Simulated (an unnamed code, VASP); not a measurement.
# Cross-check of Al between VASP and the unnamed code, part 2 of 2

One calculation is typed for both programs; each brings its own data sets. How far apart do they land? Of the first pair: The structure shown is the end of the unnamed-code relaxation below.

VASP 6.6.1 and the unnamed code.

So far: Set-up; the unnamed code: relaxation, LDA.

### Step 3. VASP: single point, LDA, relaxed cell, pair 1

Level of this step: LDA; plane waves and PAW (Al) (VASP).

The same cell, functional (in two slightly different forms), mesh and smearing now go to VASP, with its own data sets.

Lines of VASP's logs that name or quote its potential files are left out.

File INCAR:

```
SYSTEM = Al
PREC = Accurate
ENCUT = 400
EDIFF = 1E-06
NELM = 120
ISMEAR = 1
SIGMA = 0.15
LREAL = .FALSE.
ALGO = Normal
GGA = PW92
NBANDS = 13
LORBIT = 11
LWAVE = .FALSE.
LCHARG = .FALSE.
ISIF = 2
LDIPOL = .TRUE.
IDIPOL = 3
DIPOL = 0.5 0.5 0.263
LVHAR = .TRUE.
LASPH = .TRUE.
GGA_COMPAT = .FALSE.
NELMDL = -8
KPAR = 2
```

File POSCAR:

```
Al
1.0
    2.7659423349      0.0000027950      0.0000000000
   -1.3829735880      2.3953749299      0.0000000000
    0.0000000000      0.0000000000     42.4600031270
Al
5
Direct
    0.0000000000      0.0000000000      0.1523886527
    0.3333333333      0.6666666667      0.2077724959
    0.6666666667      0.3333333333      0.2629531130
    0.0000000000      0.0000000000      0.3181337301
    0.3333333333      0.6666666667      0.3735175733
```

File KPOINTS:

```
Automatic mesh
0
Gamma
12 12 1
0 0 0
```

Potentials, in the order of the species: Al (LDA family, release 64).

The run is started by

```console
$ mpirun -np 2 vasp_std
```

Numbers of over 12 decimals in the logs are rounded to 6 here.

The log of the run:

```text
[banner, memory and clock lines left out]
running    2 mpi-ranks, on    1 nodes
 distrk:  each k-point on    1 cores,    2 groups
 distr:  one band on    1 cores,    1 groups

 POSCAR found type information on POSCAR Al
 POSCAR found :  1 types and       5 ions
|                                                                             |
|               ----> ADVICE to this user running VASP <----                  |
|                                                                             |
|     You enforced a specific xc type in the INCAR file but a different       |
|     [... a line on the potential file left out ...]
|     I HOPE YOU KNOW WHAT YOU ARE DOING!                                     |
|                                                                             |

 LDA part: xc-table for (Slater(with rela. corr.)+PW92), standard interpolation
 POSCAR, INCAR and KPOINTS ok, starting setup
 FFT: planning ... GRIDC
 FFT: planning ... GRID_SOFT
 FFT: planning ... GRID
 WAVECAR not read
 entering main loop
       N       E                     dE             d eps       ncg     rms          rms(c)
DAV:   1     0.503059934728E+02    0.50306E+02   -0.40613E+03   502   0.624E+02
DAV:   2    -0.183468706947E+02   -0.68653E+02   -0.61046E+02   712   0.126E+02
DAV:   3    -0.208470965791E+02   -0.25002E+01   -0.24490E+01   668   0.259E+01
DAV:   4    -0.209216222161E+02   -0.74526E-01   -0.74477E-01   756   0.583E+00
DAV:   5    -0.209256351019E+02   -0.40129E-02   -0.40126E-02   820   0.118E+00
DAV:   6    -0.209257198515E+02   -0.84750E-04   -0.84745E-04   797   0.159E-01
DAV:   7    -0.209257252239E+02   -0.53724E-05   -0.53722E-05   807   0.305E-02
DAV:   8    -0.209257254507E+02   -0.22678E-06   -0.22688E-06   628   0.534E-03    0.354E+00
DAV:   9    -0.205064601764E+02    0.41927E+00   -0.31174E+00   544   0.962E+00    0.239E+00
DAV:  10    -0.202557447078E+02    0.25072E+00   -0.13163E+00   554   0.802E+00    0.143E+00
DAV:  11    -0.201464145416E+02    0.10933E+00   -0.34461E-01   594   0.309E+00    0.343E-01
DAV:  12    -0.201460037001E+02    0.41084E-03   -0.27612E-02   651   0.966E-01    0.283E-01
DAV:  13    -0.201448762009E+02    0.11275E-02   -0.17855E-03   719   0.255E-01    0.212E-01
DAV:  14    -0.201419768244E+02    0.28994E-02   -0.22095E-03   614   0.204E-01    0.467E-02
[...]
DAV:  19    -0.201429104227E+02   -0.11015E-03   -0.51795E-06   523   0.914E-03    0.717E-03
DAV:  20    -0.201430632863E+02   -0.15286E-03   -0.17967E-05   508   0.109E-02    0.382E-03
DAV:  21    -0.201430770800E+02   -0.13794E-04   -0.35563E-07   531   0.331E-03    0.162E-03
DAV:  22    -0.201431287862E+02   -0.51706E-04   -0.35724E-06   460   0.450E-03    0.107E-03
DAV:  23    -0.201431388706E+02   -0.10084E-04   -0.44462E-07   496   0.215E-03    0.896E-04
DAV:  24    -0.201431431531E+02   -0.42825E-05   -0.10390E-07   448   0.118E-03    0.371E-04
DAV:  25    -0.201431457617E+02   -0.26086E-05   -0.86479E-08   418   0.840E-04    0.381E-04
DAV:  26    -0.201431462147E+02   -0.45294E-06   -0.51753E-09   355   0.375E-04
   1 F= -.20143146E+02 E0= -.20142536E+02  d E =-.183157E-02
```

OUTCAR, selected parts (step 3):

```text
ion  position               nearest neighbor table
   1  0.000  0.000  0.152-   2 2.84   2 2.84   2 2.84
   2  0.333  0.667  0.208-   3 2.84   3 2.84   3 2.84   1 2.84   1 2.84   1 2.84
   3  0.667  0.333  0.263-   2 2.84   2 2.84   4 2.84   4 2.84   4 2.84   2 2.84
   4  0.000  0.000  0.318-   3 2.84   3 2.84   3 2.84   5 2.84   5 2.84   5 2.84
   5  0.333  0.667  0.374-   4 2.84   4 2.84   4 2.84

  LATTYP: Found a hexagonal cell.
 ALAT       =     2.7659423349
 C/A-ratio  =    15.3510080782

 Subroutine GETGRP returns: Found 12 space group operations
 (whereof  6 operations were pure point group operations)

The static configuration has the point symmetry C_3v.
 The point group associated with its full space group is D_3d.

 Found     19 irreducible k-points:

   k-points           NKPTS =     19   k-points in BZ     NKDIM =     19   number of bands    NBANDS=     13

   dimension x,y,z NGX =    18 NGY =   18 NGZ =  280
   dimension x,y,z NGXF=    36 NGYF=   36 NGZF=  560

   ENCUT  =  400.0 eV  29.40 Ry    5.42 a.u.   4.51  4.51 69.24*2*pi/ulx,y,z

   NELECT =      15.0000    total number of electrons

 k-points in reciprocal lattice and weights: Automatic mesh
   0.00000000  0.00000000  0.00000000       0.007
   0.08333333  0.00000000  0.00000000       0.042
   0.16666667  0.00000000  0.00000000       0.042
   0.25000000  0.00000000  0.00000000       0.042
   0.33333333  0.00000000  0.00000000       0.042
   0.41666667  0.00000000  0.00000000       0.042
   0.50000000  0.00000000  0.00000000       0.021
   0.08333333  0.08333333  0.00000000       0.042
   0.16666667  0.08333333  0.00000000       0.083
[...]
0.33333333  0.25000000  0.00000000       0.083
   0.33333333  0.33333333  0.00000000       0.014

 dipolmoment           0.000000      0.000000     -0.000000 electrons x Angstroem

 average (electrostatic) potential at core
       1 -79.3936       2 -79.2931       3 -79.2948       4 -79.2931       5 -79.3936

 E-fermi :  -0.6198

 k-point     1 :       0.0000    0.0000    0.0000
  band No.  band energies     occupation
    ...
      3     -10.1692      2.00000
      4      -8.6672      2.00000
      5      -6.7942      2.00000
      6      -4.6589      2.00000
      7      -2.2859      2.00000
      8       0.0915     -0.00000
      9       2.0720     -0.00000
     10       3.1715      0.00000
     11       3.4982      0.00000
     12       3.7363      0.00000
    ...

 k-point     2 :       0.0833    0.0000    0.0000
  band No.  band energies     occupation
    ...
      3      -9.9927      2.00000
      4      -8.4920      2.00000
      5      -6.6192      2.00000
      6      -4.4919      2.00000
      7      -2.1193      2.00000
      8       0.2559     -0.00000
      9       2.2389     -0.00000
     10       3.3463      0.00000
     11       3.6794      0.00000
     12       3.9165      0.00000
    ...

 k-point     3 :       0.1667    0.0000    0.0000
  band No.  band energies     occupation
    ...
      3      -9.4648      2.00000
      4      -7.9682      2.00000
      5      -6.0972      2.00000
      6      -3.9915      2.00000
      7      -1.6240      2.00000
      8       0.7375     -0.00000
      9       2.7157      0.00000
     10       3.8518      0.00000
     11       4.2193      0.00000
     12       4.4458      0.00000
    ...

  Total        0.0377834      0.0377834      0.0071063     -0.0000000      0.0000000     -0.0000000
  in kB        0.2151866      0.2151866      0.0404723     -0.0000000      0.0000000     -0.0000000
  external PRESSURE =       0.1569485 kB  Pullay stress =       0.0000000 kB

  energy-cutoff  :      400.00
  volume of cell :      281.32
      direct lattice vectors                 reciprocal lattice vectors
     2.765942335  0.000002795  0.000000000     0.361540226  0.208735834  0.000000000
    -1.382973588  2.395374930  0.000000000    -0.000000422  0.417470937  0.000000000
     0.000000000  0.000000000 42.460003127     0.000000000  0.000000000  0.023551576

 POSITION                                       TOTAL-FORCE (eV/Angst)
 -----------------------------------------------------------------------------------
      0.00000      0.00000      6.47042         0.000000     -0.000000     -0.001329
     -0.00000      1.59692      8.82202        -0.000000     -0.000000     -0.000817
      1.38297      0.79846     11.16499         0.000000     -0.000000      0.000000
      0.00000      0.00000     13.50796        -0.000000      0.000000      0.000817
     -0.00000      1.59692     15.85956         0.000000      0.000000      0.001329
 -----------------------------------------------------------------------------------
    total drift:                               -0.000000      0.000000      0.000008

  FREE ENERGIE OF THE ION-ELECTRON SYSTEM (eV)
  ---------------------------------------------------
  free  energy   TOTEN  =       -20.1431462147 eV

  energy  without entropy=      -20.1413146404  energy(sigma->0) =      -20.14253569

 vacuum level on the upper side and lower side of the slab         3.527         3.527

 total charge
# of ion       s       p       d       tot
------------------------------------------
    1        0.458   0.340   0.000   0.798
    2        0.441   0.369   0.000   0.810
    3        0.444   0.366   0.000   0.810
    4        0.441   0.369   0.000   0.810
    5        0.458   0.340   0.000   0.798
--------------------------------------------------
tot          2.242   1.784   0.000   4.026

[... 3 further parts left out ...]
```

The run ends at a pressure of 0.02 GPa, with forces up to 0.0013 eV/Å.

### Step 4. Comparison

Known differences besides the potentials themselves: the unnamed code cuts the interaction across the vacuum, VASP repeats the sheet with a dipole correction (LDIPOL); the cutoff is 420 eV in the unnamed code and 400 eV in VASP; VASP's log shows a relativistic correction to its local exchange, the unnamed code's none. Total energies have different zeros and are not compared.

Where the cell holds vacuum, a pressure given here is an average over it and none of the material.

### Step 5. The unnamed code: relaxation, LDA

The two programs are compared at the cell with which this relaxation starts, whose forces are those of its first step.

The structure compared here is the start of the unnamed-code relaxation; VASP solves that cell, so the two are compared at the walk's first step.

File input.yaml:

```yaml
crystal:
  lattice:
    - [2.85671, 0.0, 0.0]
    - [-1.42836, 2.47398, 0.0]
    - [0.0, 0.0, 22.32998]
  atoms:
    - { symbol: Al, position: [0.0, 0.0, 0.291088] }
    - { symbol: Al, position: [0.333333, 0.666667, 0.395544] }
    - { symbol: Al, position: [0.666667, 0.333333, 0.5] }
    - { symbol: Al, position: [0.0, 0.0, 0.604456] }
    - { symbol: Al, position: [0.333333, 0.666667, 0.708912] }
  periodic: [true, true, false]
kpoints:
  mp_grid: { grid: [12, 12, 1] }
hamiltonian:
  xc: lda
scf:
  occupations: { method: gaussian, width: 0.1 }
output:
  forces: true
  stress: true
  eigenvalues: true
  write_density: true
  write_potential: true
  elf: true
  volumetric_format: npy
relax:
  adjacent_minimum: "off"
  f_tol: 0.005
  max_steps: 80
  cell: { stress_2d_tol: 0.02 }
```

The run is started by

```console
$ dft run input.yaml --threads 8 --pin off --max-ram 14336MiB --backend cpu --events-out ev --progress --plain --runs-dir out
```

The log of the run:

```text
[...]
cell:  # Å, volume = 281.3176 Å³
    - [2.765942, 2.7950311004745363e-6, 0]
    - [-1.382974, 2.395375, 0]
    - [0, 0, 42.46000312704]
  atoms:
    - { symbol: Al, position: [1.3313734498154475e-18, -3.02739050353263e-17, 0.152389] }
    - { symbol: Al, position: [0.333333, 0.666667, 0.207772] }
    - { symbol: Al, position: [0.666667, 0.333333, 0.262953] }
    - { symbol: Al, position: [1.0319356219958432e-18, -3.087277964277542e-17, 0.318134] }
    - { symbol: Al, position: [0.333333, 0.666667, 0.373518] }
[key lines of the parts left out:]
SCF converged after 6 iterations
Free energy (F): -2563.609416 eV
Fermi energy:    -4.153740 eV
P = ½ c Tr σ = 0.0052 N/m
```

Run time: 7.4 s. Hardware: 8 threads of Intel Xeon Platinum 8488C (Sapphire Rapids), shared host; peak memory 0.7 GiB.

### Step 6. VASP: single point, LDA, start cell, pair 2

The same cell, functional (in two slightly different forms), mesh and smearing now go to VASP, with its own data sets.

Changes to INCAR since step 3:

```diff
@@ -5,4 +5,4 @@
 NELM = 120
-ISMEAR = 1
-SIGMA = 0.15
+ISMEAR = 0
+SIGMA = 0.1
 LREAL = .FALSE.
```

File POSCAR:

```
Al
1.0
    2.8567080000      0.0000030000      0.0000000000
   -1.4283570000      2.4739800000      0.0000000000
    0.0000000000      0.0000000000     42.4600030000
Al
5
Direct
    0.0000000000      0.0000000000      0.1530849868
    0.3333333333      0.6666666667      0.2080190621
    0.6666666667      0.3333333333      0.2629531138
    0.0000000000      0.0000000000      0.3178871655
    0.3333333333      0.6666666667      0.3728212407
```

KPOINTS is that of step 3.

The run is started by

```console
$ mpirun -np 2 vasp_std
```

The log of the run:

```text
[banner, memory and clock lines left out]
running    2 mpi-ranks, on    1 nodes
[...]
[... a notice as in an earlier step ...]

 LDA part: xc-table for (Slater(with rela. corr.)+PW92), standard interpolation
 POSCAR, INCAR and KPOINTS ok, starting setup
[...]
entering main loop
       N       E                     dE             d eps       ncg     rms          rms(c)
DAV:   1     0.457317609808E+02    0.45732E+02   -0.39459E+03   502   0.618E+02
DAV:   2    -0.183006003080E+02   -0.64032E+02   -0.57180E+02   720   0.122E+02
DAV:   3    -0.206472069920E+02   -0.23466E+01   -0.23043E+01   645   0.249E+01
DAV:   4    -0.207333484992E+02   -0.86142E-01   -0.86051E-01   742   0.618E+00
[...]
DAV:  25    -0.200394229129E+02   -0.29807E-05   -0.89979E-08   413   0.113E-03    0.679E-04
DAV:  26    -0.200394240642E+02   -0.11512E-05   -0.24382E-08   422   0.576E-04    0.255E-04
DAV:  27    -0.200394243567E+02   -0.29256E-06   -0.34618E-09   347   0.298E-04
   1 F= -.20039424E+02 E0= -.20033952E+02  d E =-.109445E-01
```

Hardware: 2 MPI ranks of Intel Xeon Platinum 8259CL at 2.50GHz (Skylake/Cascade Lake), shared host.

Parts of OUTCAR (step 6):

```text
  Total       -3.1609649     -3.1609644     -0.7957415      0.0000005     -0.0000000     -0.0000000
  in kB      -16.8767159    -16.8767132     -4.2485454      0.0000027     -0.0000000     -0.0000000
  external PRESSURE =     -12.6673248 kB  Pullay stress =       0.0000000 kB

 POSITION                                       TOTAL-FORCE (eV/Angst)
 -----------------------------------------------------------------------------------
      0.00000      0.00000      6.49999        -0.000000      0.000000      0.041802
     -0.00000      1.64932      8.83249         0.000000     -0.000000      0.085143
      1.42835      0.82466     11.16499         0.000000      0.000000     -0.000000
      0.00000      0.00000     13.49749         0.000000      0.000000     -0.085143
     -0.00000      1.64932     15.82999        -0.000000     -0.000000     -0.041802
 -----------------------------------------------------------------------------------
    total drift:                                0.000000     -0.000000      0.000005

  FREE ENERGIE OF THE ION-ELECTRON SYSTEM (eV)
  ---------------------------------------------------
  free  energy   TOTEN  =       -20.0394243567 eV

  energy  without entropy=      -20.0284798710  energy(sigma->0) =      -20.03395211

[... 1 part as in an earlier step ...]

[... 2 further parts left out ...]
[key lines of the parts left out:]
E-fermi :  -0.9527
```

The run ends at a pressure of -1.27 GPa, with forces up to 0.085 eV/Å.

### Step 7. Differences

What differs besides the data sets and the points named for the pairs above, as far as they apply: the unnamed code takes its cutoff from its data sets, VASP runs at 400 eV. Total energies have different zeros and are not compared.

Forces (eV/Å; atoms numbered as in POSCAR):

```tsv
atom	unnamed code x, y, z	VASP x, y, z
Al1	0.000, 0.000, 0.044	0.000, 0.000, 0.042
Al2	0.000, 0.000, 0.085	0.000, 0.000, 0.085
Al3	0.000, 0.000, 0.000	0.000, 0.000, 0.000
Al4	0.000, 0.000, -0.085	0.000, 0.000, -0.085
Al5	0.000, 0.000, -0.044	0.000, 0.000, -0.042
```

The forces differ by 0.7 meV/Å r.m.s., which is 2.1 % of the r.m.s. force of 0.035 eV/Å (both taken over all components). Where the cell holds vacuum, a pressure given here is an average over it and none of the material.

### Step 8. The unnamed code: relaxation, LDA

This run makes the geometry at which the two programs are then compared.

The structure compared here is the end of the unnamed-code relaxation.

This is the run of step 5 again, met here at its other cell.

### Step 9. VASP: single point, LDA, relaxed cell, pair 3

The same cell, functional (in two slightly different forms), mesh and smearing now go to VASP, with its own data sets.

INCAR is that of step 6.

File POSCAR:

```
Al
1.0
    2.7659423349      0.0000027950      0.0000000000
   -1.3829735880      2.3953749299      0.0000000000
    0.0000000000      0.0000000000     42.4600031270
Al
5
Direct
    0.0000000000      0.0000000000      0.1523886527
    0.3333333333      0.6666666667      0.2077724959
    0.6666666667      0.3333333333      0.2629531130
    0.0000000000      0.0000000000      0.3181337301
    0.3333333333      0.6666666667      0.3735175733
```

KPOINTS is that of step 6.

The run is started by

```console
$ mpirun -np 2 vasp_std
```

The log of the run:

```text
[... set-up lines as in an earlier step ...]
 entering main loop
       N       E                     dE             d eps       ncg     rms          rms(c)
DAV:   1     0.503008585498E+02    0.50301E+02   -0.40613E+03   502   0.624E+02
DAV:   2    -0.183511041599E+02   -0.68652E+02   -0.61085E+02   712   0.126E+02
DAV:   3    -0.208519508644E+02   -0.25008E+01   -0.24486E+01   668   0.259E+01
DAV:   4    -0.209264764174E+02   -0.74526E-01   -0.74475E-01   756   0.583E+00
[...]
DAV:  24    -0.201471321911E+02   -0.63613E-05   -0.22235E-07   443   0.154E-03    0.375E-04
DAV:  25    -0.201471345492E+02   -0.23581E-05   -0.76327E-08   428   0.906E-04    0.411E-04
DAV:  26    -0.201471352474E+02   -0.69819E-06   -0.11184E-08   377   0.451E-04
   1 F= -.20147135E+02 E0= -.20142658E+02  d E =-.895365E-02
```

OUTCAR, selected parts (step 9):

```text
  Total        0.0380697      0.0380697      0.0050339     -0.0000000      0.0000000     -0.0000000
  in kB        0.2168170      0.2168170      0.0286695     -0.0000000      0.0000000     -0.0000000
  external PRESSURE =       0.1541012 kB  Pullay stress =       0.0000000 kB

 POSITION                                       TOTAL-FORCE (eV/Angst)
 -----------------------------------------------------------------------------------
      0.00000      0.00000      6.47042        -0.000000     -0.000000     -0.001539
     -0.00000      1.59692      8.82202        -0.000000      0.000000      0.000039
      1.38297      0.79846     11.16499        -0.000000      0.000000     -0.000000
      0.00000      0.00000     13.50796         0.000000     -0.000000     -0.000039
     -0.00000      1.59692     15.85956         0.000000      0.000000      0.001539
 -----------------------------------------------------------------------------------
    total drift:                               -0.000000      0.000000      0.000009

  FREE ENERGIE OF THE ION-ELECTRON SYSTEM (eV)
  ---------------------------------------------------
  free  energy   TOTEN  =       -20.1471352474 eV

  energy  without entropy=      -20.1381815996  energy(sigma->0) =      -20.14265842

[... 2 parts as in an earlier step ...]

[... 1 further part left out ...]
[key lines of the parts left out:]
E-fermi :  -0.6275
```

The run ends at a pressure of 0.02 GPa, with forces up to 0.0015 eV/Å.

### Step 10. Differences

Where the cell holds vacuum, a pressure given here is an average over it and none of the material.

### Step 11. Results

```
r.m.s. force difference (single point, LDA, relaxed cell, pair 1) : 0.44 meV/Å
r.m.s. force difference (single point, LDA, start cell, pair 2)   : 0.74 meV/Å
r.m.s. force difference (single point, LDA, relaxed cell, pair 3) : 0.51 meV/Å
```

What this shows: The r.m.s. force difference is 0.74 meV/Å (single point, LDA, start cell, pair 2), within the 12 meV/Å picked in this series as the mark of a large difference. Pairs 1 and 3 hold one cell, so they aren't independent. How closely two codes agree says nothing of how well the functional describes the real material.

[Lines on the potential files, build, host, timing and source positions are cut from VASP's logs without a mark.]

[Logs are printed without paths, hosts, clocks, repeated set-up lines and the standing remarks that a program may print on its own settings, such as how far it seeks lower states.]

[Hosts, paths, dates, database ids (printed as entryN), source tags and the programs' standing remarks are cut or masked in the printed files.]

[VASP runs that did not converge can be left out without a line of their own.]
